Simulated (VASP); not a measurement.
Output of a VASP run:

OSZICAR:
```
...
DAV:  14    -0.421654892389E+02   -0.15107E-06   -0.77809E-07  4007   0.676E-03    0.310E-03
DAV:  15    -0.421654890865E+02    0.15242E-06   -0.39350E-07  3185   0.528E-03    0.428E-04
DAV:  16    -0.421654890736E+02    0.12915E-07   -0.17701E-08  2057   0.114E-03
   1 F= -.43920371E+02 E0= -.43920478E+02  d E =-.439204E+02
       N       E                     dE             d eps       ncg     rms          rms(c)
DAV:   1    -0.421978866267E+02   -0.32398E-01   -0.36276E+00  3002   0.148E+01    0.155E+00
DAV:   2    -0.421820892653E+02    0.15797E-01   -0.11142E-01  4050   0.308E+00    0.900E-01
DAV:   3    -0.421719087020E+02    0.10181E-01   -0.15654E-02  4005   0.102E+00    0.272E-01
DAV:   4    -0.421715577731E+02    0.35093E-03   -0.33040E-03  4145   0.478E-01    0.949E-02
DAV:   5    -0.421715349432E+02    0.22830E-04   -0.24935E-04  3895   0.175E-01    0.359E-02
DAV:   6    -0.421715331918E+02    0.17514E-05   -0.24619E-05  4105   0.389E-02    0.124E-02
DAV:   7    -0.421715344584E+02   -0.12667E-05   -0.41579E-06  4059   0.179E-02    0.533E-03
DAV:   8    -0.421715347594E+02   -0.30098E-06   -0.50063E-07  3417   0.672E-03    0.142E-03
DAV:   9    -0.421715347936E+02   -0.34197E-07   -0.53134E-08  1873   0.221E-03
   2 F= -.43926188E+02 E0= -.43926669E+02  d E =-.581641E-02
       N       E                     dE             d eps       ncg     rms          rms(c)
DAV:   1    -0.421773785061E+02   -0.58437E-02   -0.45950E-01  3002   0.527E+00    0.553E-01
DAV:   2    -0.421753215388E+02    0.20570E-02   -0.14161E-02  4057   0.109E+00    0.323E-01
DAV:   3    -0.421740132895E+02    0.13082E-02   -0.20345E-03  3975   0.368E-01    0.943E-02
DAV:   4    -0.421739793584E+02    0.33931E-04   -0.41749E-04  4001   0.162E-01    0.304E-02
DAV:   5    -0.421739774746E+02    0.18838E-05   -0.28486E-05  3919   0.563E-02    0.122E-02
DAV:   6    -0.421739773185E+02    0.15610E-06   -0.29298E-06  4074   0.140E-02    0.393E-03
DAV:   7    -0.421739774696E+02   -0.15110E-06   -0.36085E-07  2790   0.499E-03    0.174E-03
DAV:   8    -0.421739775255E+02   -0.55877E-07   -0.39132E-08  1795   0.201E-03
   3 F= -.43928731E+02 E0= -.43929080E+02  d E =-.835943E-02
       N       E                     dE             d eps       ncg     rms          rms(c)
DAV:   1    -0.421747977570E+02   -0.82029E-03   -0.32895E-01  3000   0.446E+00    0.209E-01
DAV:   2    -0.421750203034E+02   -0.22255E-03   -0.66704E-03  3962   0.724E-01    0.118E-01
DAV:   3    -0.421749165524E+02    0.10375E-03   -0.16785E-04  3980   0.982E-02    0.611E-02
DAV:   4    -0.421748933057E+02    0.23247E-04   -0.45640E-05  4446   0.560E-02    0.181E-02
DAV:   5    -0.421748928915E+02    0.41425E-06   -0.42433E-06  4438   0.231E-02    0.778E-03
DAV:   6    -0.421748929212E+02   -0.29769E-07   -0.33355E-07  2464   0.527E-03
   4 F= -.43929746E+02 E0= -.43930083E+02  d E =-.101492E-02
       N       E                     dE             d eps       ncg     rms          rms(c)
DAV:   1    -0.421749177094E+02   -0.24818E-04   -0.19378E-02  3003   0.108E+00    0.507E-02
DAV:   2    -0.421749311575E+02   -0.13448E-04   -0.39428E-04  3938   0.176E-01    0.284E-02
DAV:   3    -0.421749251409E+02    0.60166E-05   -0.98801E-06  4000   0.236E-02    0.148E-02
DAV:   4    -0.421749238315E+02    0.13094E-05   -0.26017E-06  4231   0.128E-02    0.404E-03
DAV:   5    -0.421749237928E+02    0.38639E-07   -0.17437E-07  1831   0.508E-03
   5 F= -.43929799E+02 E0= -.43930134E+02  d E =-.106839E-02
```

### OUTCAR
```
------------------------ aborting loop because EDIFF is reached ----------------------------------------
  Edisp (eV):   -1.75488
  FORCE on cell =-STRESS in cart. coord.  units (eV):
  Direction    XX          YY          ZZ          XY          YZ          ZX
  --------------------------------------------------------------------------------------
  Total      -5.99656    -5.99656    -6.00282     0.00000     0.00000     0.00000
  in kB    -140.05931  -140.05931  -140.20563     0.00000     0.00000     0.00000
  external pressure =     -140.11 kB  Pullay stress =        0.00 kB
  volume of cell :       68.60
      direct lattice vectors                 reciprocal lattice vectors
     4.620963776  0.000000000  0.000000000     0.216405072  0.000000000  0.000000000
    -0.000000000  4.620963776  0.000000000    -0.000000000  0.216405072  0.000000000
     0.000000000  0.000000000  3.212444287     0.000000000  0.000000000  0.311289445
  FREE ENERGIE OF THE ION-ELECTRON SYSTEM (eV)
  ---------------------------------------------------
  free  energy   TOTEN  =       -43.9297992661 eV

  energy  without entropy=      -43.9308046535  energy(sigma->0) =      -43.93013440

 reached required accuracy - stopping structural energy minimisation
```
(Selected blocks of OUTCAR.)

POSCAR:
```
IrO2
1
    4.5998481413     0.0000000000     0.0000000000
    0.0000000000     4.5998481413     0.0000000000
    0.0000000000     0.0000000000     3.2420054780
Ir O
2 4
Direct
  1.0000000000   1.0000000000   1.0000000000
  0.5000000000   0.5000000000   0.5000000000
  0.3084731659   0.3084731659   1.0000000000
  0.8084731659   0.1915268341   0.5000000000
  0.1915268341   0.8084731659   0.5000000000
  0.6915268341   0.6915268341   0.0000000000
```

Problem. Reconstruct the remaining input files.

Solution. Several could match; the one computed here: the input of the run itself, PBE GGA with D4 dispersion, plane waves, VASP's PBE PAW potentials (set 64).

INCAR:
```
ISIF=4
LWAVE=.FALSE.
IBRION=2
GGA=PE
ISMEAR=1   ! Methfessel-Paxton
NELM=100   ! most electronic steps
NSW=30
LASPH=.TRUE.   ! aspherical one-centre terms
IVDW=13   ! D4
ENCUT=520
LCHARG=.FALSE.
ALGO=Normal   ! blocked Davidson
EDIFF=1E-7   ! SCF stop (eV)
SYSTEM=IrO2
PREC=Accurate
SIGMA=0.1
EDIFFG=-0.01   ! ionic stop
LREAL=.FALSE.   ! projection in real space or not
LMAXMIX=6   ! l cut-off of mixed one-centre charges
```

KPOINTS:
```
Regular mesh
0
G
7 7 10
```

POTCAR, in this order: Ir O (PBE.64 set). Program: vasp_std.

The compound is IrO2 in the rutile structure. This cell is one point of a volume scan, at 1.06 of the reference volume. Symmetry was kept, so distortions that lower it aren't found.
